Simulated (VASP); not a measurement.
# Cr in VASP: single point with RPBE

Aim: the single point of Cr with RPBE.

Everything below comes from runs of VASP 6.6.1. Logs are shortened: lines on timing, memory, paths and dates and some standing lists are left out, and cuts for length are marked.

## (1) The cell of the first run

The cell holds a slab with vacuum, 4 atoms: a = 2.494 Å, b = 2.494 Å, c = 24.109 Å, α = 90.00°, β = 90.00°, γ = 70.53°.

## (2) Single point, RPBE

INCAR

```
SYSTEM = Cr
PREC     = Accurate       ! precision mode
ENCUT    = 520            ! plane-wave cutoff, eV
EDIFF    = 1E-7           ! SCF threshold, eV
ISMEAR   = -1             ! smearing method
SIGMA    = 0.1            ! smearing width, eV
LREAL    = .FALSE.        ! projectors in reciprocal space
LASPH    = .TRUE.         ! aspherical terms in the spheres
NELM     = 100            ! most SCF steps
ALGO     = Normal         ! electronic algorithm
ISIF     = 2              ! what is computed and relaxed
LWAVE    = .FALSE.        ! write WAVECAR
LCHARG   = .FALSE.        ! write CHGCAR
LDIPOL   = .TRUE.       
IDIPOL   = 3            
DIPOL    = 0.5 0.5 0.499
GGA      = RP             ! functional
NBANDS   = 32             ! bands
```

KPOINTS

```
regular mesh
0
G
  13 13 1
  0 0 0
```

POSCAR

```
Cr
1.0
    2.0364675298     -1.4400000000      0.0000000000
    2.0364675298      1.4400000000      0.0000000000
    0.0000000000      0.0000000000     24.1094025895
Cr
4
Direct
    0.0000000000      0.0000000000      0.3732983415
    0.5000000000      0.5000000000      0.4577661138
    0.0000000000      0.0000000000      0.5423102103
    0.5000000000      0.5000000000      0.6224963243
```

Potentials or basis: VASP PAW PBE potentials, release 64 (Cr_pv).

The run is started by

```
> cat potpaw_PBE.64/Cr_pv/POTCAR > POTCAR
> mpirun -np 1 vasp_std > vasp.out
```

OUTCAR:

```text
SYSTEM = Cr
   PREC = Accurate
   ENCUT = 520
   EDIFF = 1E-7
   ISMEAR = -1
   LREAL = .FALSE.
   LASPH = .TRUE.
   NELM = 100
   ISIF = 2
   GGA = RP

 ion  position               nearest neighbor table
   1  0.000  0.000  0.373-   2 2.49   2 2.49   2 2.88   2 2.88
   2  0.500  0.500  0.458-   1 2.49   1 2.49   3 2.50   3 2.50   1 2.88   1 2.88   3 2.88   3 2.88

   3  0.000  0.000  0.542-   4 2.41   4 2.41   2 2.50   2 2.50   4 2.81   4 2.81   2 2.88   2 2.88

   4  0.500  0.500  0.622-   3 2.41   3 2.41   3 2.81   3 2.81

  LATTYP: Found a base centered orthorhombic cell.
 ALAT       =     2.8800000000
 B/A-ratio  =     1.4142135624
 C/A-ratio  =     8.3713203436

  Lattice vectors:

 A1 = (  -2.0364675298,  -1.4400000000,   0.0000000000)
 A2 = (   2.0364675298,  -1.4400000000,   0.0000000000)
 A3 = (   0.0000000000,   0.0000000000,  24.1094025895)

Analysis of symmetry for initial positions (statically):
=====================================================================
 Subroutine PRICEL returns:
 Original cell was already a primitive cell.

 Routine SETGRP: Setting up the symmetry group for a
 base centered orthorhombic supercell.

 Subroutine GETGRP returns: Found  4 space group operations
 (whereof  4 operations were pure point group operations)
 out of a pool of  8 trial point group operations.

The static configuration has the point symmetry C_2v.

Analysis of symmetry for dynamics (positions and initial velocities):
=====================================================================
 Subroutine PRICEL returns:
 Original cell was already a primitive cell.

 Routine SETGRP: Setting up the symmetry group for a
 base centered orthorhombic supercell.

 Subroutine GETGRP returns: Found  4 space group operations
 (whereof  4 operations were pure point group operations)
 out of a pool of  8 trial point group operations.

The dynamic configuration has the point symmetry C_2v.

 Subroutine INISYM returns: Found  4 space group operations
 (whereof  4 operations are pure point group operations),
 and found     1 'primitive' translations

----------------------------------------------------------------------------------------

                                     Primitive cell

  volume of cell :     141.4023
[... 95 lines left out ...]
   EDIFFG = 0.1E-05   stopping-criterion for IOM
   NSW    =      0    number of steps for IOM
   IBRION =     -1    ionic relax: 0-MD 1-quasi-New 2-CG
   NFREE  =      0    steps in history (QN), initial steepest desc. (CG)
   ISIF   =      2    stress and relaxation
   ISYM   =      2    0-nonsym 1-usesym 2-fastsym
   POTIM  = 0.5000    time-step for ionic-motion
   TEBEG  =    0.0;   TEEND  =   0.0 temperature during run
   PSTRESS=    0.0 pullay stress
   NELECT =      48.0000    total number of electrons
   NUPDOWN=      -1.0000    fix difference up-down
   EMIN   =  10.00;   EMAX   =-10.00  energy-range for DOS
   EFERMI =   0.00;   METHOD = LEGACY
   ISMEAR =    -1;   SIGMA  =   0.10  broadening in eV -4-tet -1-fermi 0-gaus
   EFERMI_NEDOS =   21; number of points for ismear=-14 and -15
   IALGO  =     38    algorithm
   IMIX   =      4    mixing-type and parameters
     AMIX     =   0.40;   BMIX     =  1.00
     AMIX_MAG =   1.60;   BMIX_MAG =  1.00
  volume/ion in A,a.u.               =      35.35       238.56
  Fermi-wavevector in a.u.,A,eV,Ry     =   1.142010  2.158085 17.744528  1.304186
  Thomas-Fermi vector in A             =   2.278709
   LORBIT       =      0    0 simple, 1 ext, 2 COOP (PROOUT), +10 PAW based schemes
   GGA     = RP    functional components
   LHFCALC =     F    Hartree Fock is set to
   AEXX    =    0.0000 exact exchange contribution
   IVDW    =     0    specifies the selected vdW correction
   LEPSILON=     F    determine dielectric tensor
   LRPA    =     F    only Hartree local field effects (RPA)
 non-spin polarized calculation
  energy-cutoff  :      520.00
  volume of cell :      141.40
 maximum number of plane-waves:      3861
   NGX =  9   NGY =  9   NGZ = 89

 dipolmoment           0.000000      0.000000      0.013889 electrons x Angstroem

 number of electron      48.0000001 magnetization

 dipolmoment           0.000000      0.000000     -0.003750 electrons x Angstroem

 Free energy of the ion-electron system (eV)
  ---------------------------------------------------
  ext. energy  EPLUGINS =         0.00000000
  ---------------------------------------------------
  free energy    TOTEN  =       -33.76282730 eV

  energy without entropy =      -33.60474486  energy(sigma->0) =      -33.68378608

 E-fermi :   0.5951     XC(G=0):  -5.3890

 val. band max:        0.5891605230   @ k =   0.0769   0.0769   0.0000
 cond. band min:       0.5964177601   @ k =  -0.0769   0.0769   0.0000
 fundamental gap:      0.0072572370
 Fermi energy:         0.5951130146

 k-point     1 :       0.0000    0.0000    0.0000
  band No.  band energies     occupation
      1     -43.0182      2.00000
      2     -42.7809      2.00000
      3     -42.5258      2.00000
      4     -42.4788      2.00000
      5     -42.4036      2.00000
      6     -42.3123      2.00000
[... 829 lines left out ...]
     31       2.7752      0.00000
     32       2.8224      0.00000

 [... further k-points ...]

------------------------ aborting loop because EDIFF is reached ----------------------------------------

 vacuum level on the upper side and lower side of the slab       (xc-potential included)        -0.136        -0.026

  FORCE on cell =-STRESS in cart. coord.  units (eV):
  Direction    XX          YY          ZZ          XY          YZ          ZX
  --------------------------------------------------------------------------------------
  -------------------------------------------------------------------------------------
  Total       -2.7807640     -3.4650041     -1.1050597      0.0000000      0.0000000      0.0000000
  in kB      -31.5078156    -39.2606882    -12.5210256      0.0000000      0.0000000      0.0000000
  external PRESSURE =     -27.7631765 kB  Pullay stress =       0.0000000 kB

 VOLUME and BASIS-vectors are now :
 -----------------------------------------------------------------------------
  energy-cutoff  :      520.00
  volume of cell :      141.40
      direct lattice vectors                 reciprocal lattice vectors
     2.036467530 -1.440000000  0.000000000     0.245523188 -0.347222222  0.000000000
     2.036467530  1.440000000  0.000000000     0.245523188  0.347222222  0.000000000
     0.000000000  0.000000000 24.109402590     0.000000000  0.000000000  0.041477593

 POSITION                                       TOTAL-FORCE (eV/Angst)
 -----------------------------------------------------------------------------------
      0.00000      0.00000      9.00000        -0.000000      0.000000      0.509795
      2.03647      0.00000     11.03647         0.000000      0.000000     -0.492525
      0.00000      0.00000     13.07478        -0.000000      0.000000     -0.019291
      2.03647      0.00000     15.00801         0.000000      0.000000      0.002021
 -----------------------------------------------------------------------------------
    total drift:                               -0.000000      0.000000      0.001914

  FREE ENERGIE OF THE ION-ELECTRON SYSTEM (eV)
  ---------------------------------------------------
  free  energy   TOTEN  =       -33.7628273034 eV

  energy  without entropy=      -33.6047448630  energy(sigma->0) =      -33.68378608

 vacuum level on the upper side and lower side of the slab         5.189         5.301
```

Wall time 19 min (1 thread of AMD EPYC, shared host); peak memory 0.32 GiB.

What came out:

| Item | Value |
| --- | --- |
| Free energy | -33.7628 eV |
| Largest force | 0.510 eV/Å |
| Band gap on the k mesh | zero (band 24 reaches 1.42 eV, above the bottom of band 25 at 0.13 eV) |

Forces on the atoms (eV/Å):
```
Cr   0.000  0.000  0.510
Cr   0.000  0.000 -0.493
Cr   0.000  0.000 -0.019
Cr   0.000  0.000  0.002
```

Caveat: the PAW data sets were made with another functional, which shifts forces and pressure a little; the run has no spin polarisation. Spin polarisation is off, so any magnetic state and its effect on volume and gap are missing.
